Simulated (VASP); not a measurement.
# FeAs (I4_1md) in VASP: single point with PBEsol

Aim: the single point of FeAs with PBEsol.

All numbers are computed with VASP 6.6.1; they aren't measurements. Logs are shortened: lines on timing, memory, paths and dates and some standing lists are left out, and cuts for length are marked.

### 1 The cell of the first run

It takes space group I4_1md (No. 109, tetragonal). The conventional cell has a = 3.260 Å, b = 3.260 Å, c = 11.032 Å, α = 90.00°, β = 90.00°, γ = 90.00°. As (site symmetry 2mm) has 6 Fe at 2.45 to 2.48 Å and 8 As at 3.20 to 3.26 Å within 3.3 Å. Fe (site symmetry 2mm) has 6 As at 2.45 to 2.48 Å and 8 Fe at 3.20 to 3.26 Å within 3.3 Å.

### 2 Single point, PBEsol

INCAR

```
SYSTEM = FeAs
ALGO     = Normal         ! electronic algorithm
EDIFF    = 1E-6           ! SCF threshold, eV
ENCUT    = 520            ! plane-wave cutoff, eV
GGA      = PS             ! functional
ISIF     = 2              ! what is computed and relaxed
ISMEAR   = -1             ! smearing method
LASPH    = .TRUE.         ! aspherical terms in the spheres
LCHARG   = .FALSE.        ! write CHGCAR
LREAL    = .FALSE.        ! projectors in reciprocal space
LWAVE    = .FALSE.        ! write WAVECAR
NBANDS   = 21             ! bands
NELM     = 80             ! most SCF steps
PREC     = Accurate       ! precision mode
SIGMA    = 0.062          ! smearing width, eV
```

KPOINTS

```
k-points
0
G
  11 11 11
  0 0 0
```

POSCAR

```
FeAs
1.0
    0.0000000000      3.2602399900      0.0000000000
    3.2602399900      0.0000000000      0.0000000000
    1.6301204900      1.6301204900     -5.5160661000
As Fe
2 2
Direct
    0.4160000000      0.4160000000      0.1680000000
    0.1660000000      0.6660000000      0.6680000000
    0.0000000000      0.0000000000      0.0000000000
    0.7500000000      0.2500000000      0.5000000000
```

Potentials or basis: VASP PAW PBE potentials, release 64 (As, Fe).

Command:

```bash
$ cat potpaw_PBE.64/As/POTCAR potpaw_PBE.64/Fe/POTCAR > POTCAR
$ mpirun -np 1 vasp_std > vasp.out
```

OUTCAR:

```text
SYSTEM = FeAs
   EDIFF = 1E-6
   ENCUT = 520
   GGA = PS
   ISIF = 2
   ISMEAR = -1
   LASPH = .TRUE.
   LREAL = .FALSE.
   NELM = 80
   PREC = Accurate

 ion  position               nearest neighbor table
   1  0.416  0.416  0.168-   4 2.45   4 2.45   3 2.48   3 2.48   3 2.48   3 2.48
   2  0.166  0.666  0.668-   3 2.45   3 2.45   4 2.48   4 2.48   4 2.48   4 2.48
   3  0.000  0.000  0.000-   2 2.45   2 2.45   1 2.48   1 2.48   1 2.48   1 2.48
   4  0.750  0.250  0.500-   1 2.45   1 2.45   2 2.48   2 2.48   2 2.48   2 2.48

  LATTYP: Found a body centered tetragonal cell.
 ALAT       =     3.2602399900
 C/A-ratio  =     3.3838405252

  Lattice vectors:

 A1 = (  -1.6301204900,   1.6301195000,   5.5160661000)
 A2 = (   1.6301195000,  -1.6301204900,   5.5160661000)
 A3 = (   1.6301204900,   1.6301204900,  -5.5160661000)

Analysis of symmetry for initial positions (statically):
=====================================================================
 Subroutine PRICEL returns:
 Original cell was already a primitive cell.

 Routine SETGRP: Setting up the symmetry group for a
 body centered tetragonal supercell.

 Subroutine GETGRP returns: Found  8 space group operations
 (whereof  4 operations were pure point group operations)
 out of a pool of 16 trial point group operations.

The static configuration has the point symmetry C_2v.
 The point group associated with its full space group is C_4v.

Analysis of symmetry for dynamics (positions and initial velocities):
=====================================================================
 Subroutine PRICEL returns:
 Original cell was already a primitive cell.

 Routine SETGRP: Setting up the symmetry group for a
 body centered tetragonal supercell.

 Subroutine GETGRP returns: Found  8 space group operations
 (whereof  4 operations were pure point group operations)
 out of a pool of 16 trial point group operations.

The dynamic configuration has the point symmetry C_2v.
 The point group associated with its full space group is C_4v.

 Subroutine INISYM returns: Found  8 space group operations
 (whereof  4 operations are pure point group operations),
 and found     1 'primitive' translations

----------------------------------------------------------------------------------------

                                     Primitive cell

  volume of cell :      58.6312

  direct lattice vectors                    reciprocal lattice vectors
     0.000000000  3.260239990  0.000000000     0.000000000  0.306725886  0.090644337
     3.260239990  0.000000000  0.000000000     0.306725886  0.000000000  0.090644337
     1.630120490  1.630120490 -5.516066100     0.000000000  0.000000000 -0.181288618

  length of vectors
     3.260239990  3.260239990  5.978425449     0.319839280  0.319839280  0.181288618

  position of ions in fractional coordinates (direct lattice)
     0.416000000  0.416000000  0.168000000
     0.166000000  0.666000000  0.668000000
     0.000000000  0.000000000  0.000000000
     0.750000000  0.250000000  0.500000000

  ion indices of the primitive-cell ions
   primitive index   ion index
                 1           1
                 2           2
                 3           3
                 4           4

----------------------------------------------------------------------------------------

 KPOINTS: k-points

Automatic generation of k-mesh.
 Grid dimensions read from file:
 generate k-points for:   11   11   11

 Generating k-lattice:

  Cartesian coordinates                     Fractional coordinates (reciprocal lattice)
     0.000000000  0.027884171  0.008240394     0.090909091  0.000000000  0.000000000
     0.027884171  0.000000000  0.008240394     0.000000000  0.090909091  0.000000000
     0.000000000  0.000000000 -0.016480783     0.000000000  0.000000000  0.090909091

  Length of vectors
     0.029076298  0.029076298  0.016480783

  Shift w.r.t. Gamma in fractional coordinates (k-lattice)
     0.000000000  0.000000000  0.000000000

 Subroutine IBZKPT returns following result:
 ===========================================

 Found    126 irreducible k-points:

 Following reciprocal coordinates:
            Coordinates               Weight
  0.000000  0.000000  0.000000      1.000000
  0.090909  0.000000  0.000000      8.000000
  0.181818  0.000000  0.000000      8.000000
  0.272727  0.000000 -0.000000      8.000000
  0.363636  0.000000  0.000000      8.000000
  0.454545  0.000000  0.000000      8.000000
[... 16 lines left out ...]
 -0.272727  0.181818  0.000000     16.000000
 -0.181818  0.181818  0.000000      4.000000
 [... further k-points ...]
   k-points           NKPTS =    126   k-points in BZ     NKDIM =    126   number of bands    NBANDS=     21
   number of dos      NEDOS =    301   number of ions     NIONS =      4
   total plane-waves  NPLWV =  27648
   dimension x,y,z NGX =    24 NGY =   24 NGZ =   48
   dimension x,y,z NGXF=    48 NGYF=   48 NGZF=   96
   ions per type =               2   2
   NGX,Y,Z   is equivalent  to a cutoff of  12.24, 12.24, 13.35 a.u.
   NGXF,Y,Z  is equivalent  to a cutoff of  24.48, 24.48, 26.70 a.u.
 SYSTEM =  FeAs
   PREC   = accura    normal or accurate (medium, high low for compatibility)
   ISTART =      0    job   : 0-new  1-cont  2-samecut
   ICHARG =      2    charge: 1-file 2-atom 10-const
   ISPIN  =      1    spin polarized calculation?
   LNONCOLLINEAR =      F non collinear calculations
   LSORBIT =      F    spin-orbit coupling
   LASPH  =      T    aspherical Exc in radial PAW
   ENCUT  =  520.0 eV  38.22 Ry    6.18 a.u.   6.06  6.06 11.12*2*pi/ulx,y,z
   NELM   =     80;   NELMIN=  2; NELMDL= -5     # of ELM steps
   EDIFF  = 0.1E-05   stopping-criterion for ELM
   LREAL  =      F    real-space projection
   EDIFFG = 0.1E-04   stopping-criterion for IOM
   NSW    =      0    number of steps for IOM
   IBRION =     -1    ionic relax: 0-MD 1-quasi-New 2-CG
   NFREE  =      0    steps in history (QN), initial steepest desc. (CG)
   ISIF   =      2    stress and relaxation
   ISYM   =      2    0-nonsym 1-usesym 2-fastsym
   POTIM  = 0.5000    time-step for ionic-motion
   TEBEG  =    0.0;   TEEND  =   0.0 temperature during run
   PSTRESS=    0.0 pullay stress
   NELECT =      26.0000    total number of electrons
   NUPDOWN=      -1.0000    fix difference up-down
   EMIN   =  10.00;   EMAX   =-10.00  energy-range for DOS
   EFERMI =   0.00;   METHOD = LEGACY
   ISMEAR =    -1;   SIGMA  =   0.06  broadening in eV -4-tet -1-fermi 0-gaus
   EFERMI_NEDOS =   21; number of points for ismear=-14 and -15
   IALGO  =     38    algorithm
   IMIX   =      4    mixing-type and parameters
     AMIX     =   0.40;   BMIX     =  1.00
     AMIX_MAG =   1.60;   BMIX_MAG =  1.00
  volume/ion in A,a.u.               =      14.66        98.92
  Fermi-wavevector in a.u.,A,eV,Ry     =   1.248408  2.359148 21.204974  1.558522
  Thomas-Fermi vector in A             =   2.382496
   LORBIT       =      0    0 simple, 1 ext, 2 COOP (PROOUT), +10 PAW based schemes
   GGA     = PS    functional components
   LHFCALC =     F    Hartree Fock is set to
   AEXX    =    0.0000 exact exchange contribution
   IVDW    =     0    specifies the selected vdW correction
   LEPSILON=     F    determine dielectric tensor
   LRPA    =     F    only Hartree local field effects (RPA)
 non-spin polarized calculation
  energy-cutoff  :      520.00
  volume of cell :       58.63
 maximum number of plane-waves:      1600
   NGX = 13   NGY = 13   NGZ = 23

 number of electron      25.9999990 magnetization

 Free energy of the ion-electron system (eV)
  ---------------------------------------------------
  ext. energy  EPLUGINS =         0.00000000
  ---------------------------------------------------
  free energy    TOTEN  =       -27.83141886 eV

  energy without entropy =      -27.76682457  energy(sigma->0) =      -27.79912172

 E-fermi :   6.5054     XC(G=0): -11.8898

 val. band max:        6.5014505433   @ k =   0.0909   0.0000   0.0000
 cond. band min:       6.5073799664   @ k =  -0.2727  -0.2727   0.0909
 fundamental gap:      0.0059294231
 Fermi energy:         6.5053687060

 k-point     1 :       0.0000    0.0000    0.0000
  band No.  band energies     occupation
      1      -7.6890      2.00000
      2      -4.8551      2.00000
      3      -0.4532      2.00000
      4       3.9410      2.00000
      5       4.2872      2.00000
      6       4.2872      2.00000
[... 13 lines left out ...]
     20      12.1077      0.00000
     21      13.8562      0.00000

 k-point     2 :       0.0909    0.0000    0.0000
  band No.  band energies     occupation
      1      -7.5803      2.00000
      2      -4.8215      2.00000
      3      -0.3204      2.00000
      4       3.6270      2.00000
      5       4.0692      2.00000
      6       4.2406      2.00000
[... 13 lines left out ...]
     20      12.7083      0.00000
     21      14.2652      0.00000

 k-point     3 :       0.1818    0.0000    0.0000
  band No.  band energies     occupation
      1      -7.2621      2.00000
      2      -4.7248      2.00000
      3       0.0393      2.00000
      4       2.8301      2.00000
      5       3.2872      2.00000
      6       4.1250      2.00000
[... 13 lines left out ...]
     20      13.3758      0.00000
     21      14.8182      0.00000
[... 457 lines left out ...]
 k-point    23 :      -0.2727    0.1818    0.0000
  band No.  band energies     occupation
      1      -6.4659      2.00000
      2      -4.2066      2.00000
      3       0.5904      2.00000
      4       1.9481      2.00000
      5       2.3960      2.00000
      6       3.0887      2.00000
[... 13 lines left out ...]
     20      14.1981      0.00000
     21      15.0658      0.00000

 k-point    24 :      -0.1818    0.1818    0.0000
  band No.  band energies     occupation
      1      -6.9171      2.00000
      2      -4.3990      2.00000
      3       0.2474      2.00000
      4       2.6446      2.00000
      5       3.1965      2.00000
      6       3.4395      2.00000
[... 13 lines left out ...]
     20      14.9131      0.00000
     21      15.4448      0.00000

 [... further k-points ...]

------------------------ aborting loop because EDIFF is reached ----------------------------------------

  FORCE on cell =-STRESS in cart. coord.  units (eV):
  Direction    XX          YY          ZZ          XY          YZ          ZX
  --------------------------------------------------------------------------------------
  -------------------------------------------------------------------------------------
  Total       -5.8845343     -5.8845343     -6.5007527     -0.0000000      0.0000006      0.0000006
  in kB     -160.8029737   -160.8029737   -177.6419876     -0.0000000      0.0000159      0.0000159
  external PRESSURE =    -166.4159783 kB  Pullay stress =       0.0000000 kB

 VOLUME and BASIS-vectors are now :
 -----------------------------------------------------------------------------
  energy-cutoff  :      520.00
  volume of cell :       58.63
      direct lattice vectors                 reciprocal lattice vectors
     0.000000000  3.260239990  0.000000000     0.000000000  0.306725886  0.090644337
     3.260239990  0.000000000  0.000000000     0.306725886  0.000000000  0.090644337
     1.630120490  1.630120490 -5.516066100     0.000000000  0.000000000 -0.181288618

 POSITION                                       TOTAL-FORCE (eV/Angst)
 -----------------------------------------------------------------------------------
      1.63012      1.63012     -0.92670         0.000000      0.000000     -0.151952
      3.26024      1.63012     -3.68473         0.000000      0.000000     -0.151952
      0.00000      0.00000      0.00000        -0.000000     -0.000000      0.151952
      1.63012      3.26024     -2.75803        -0.000000     -0.000000      0.151952
 -----------------------------------------------------------------------------------
    total drift:                                0.000005      0.000005     -0.000759

  FREE ENERGIE OF THE ION-ELECTRON SYSTEM (eV)
  ---------------------------------------------------
  free  energy   TOTEN  =       -27.8314188630 eV

  energy  without entropy=      -27.7668245674  energy(sigma->0) =      -27.79912172
```

It took 2.8 min on 1 thread of Oxide Virtual Turin-like, shared host; peak memory 0.24 GiB.

What came out:

```yaml
Free_energy: -27.8314 eV
Pressure: -16.6 GPa
Largest_force: 0.152 eV/Å
Band_gap_on_the_k_mesh: zero (bands 13 and 14 overlap by 0.55 eV)
```

Forces in eV/Å, atoms in the order of the input:
```
As   0.000  0.000 -0.152
As   0.000  0.000 -0.152
Fe   0.000  0.000  0.152
Fe   0.000  0.000  0.152
```

Stress tensor (GPa, compression positive):
```
-16.08   0.00   0.00
  0.00 -16.08   0.00
  0.00   0.00 -17.76
```

Caveat: the cell stands under tension; the PAW data sets were made with another functional, which shifts forces and pressure a little; the run has no spin polarisation.
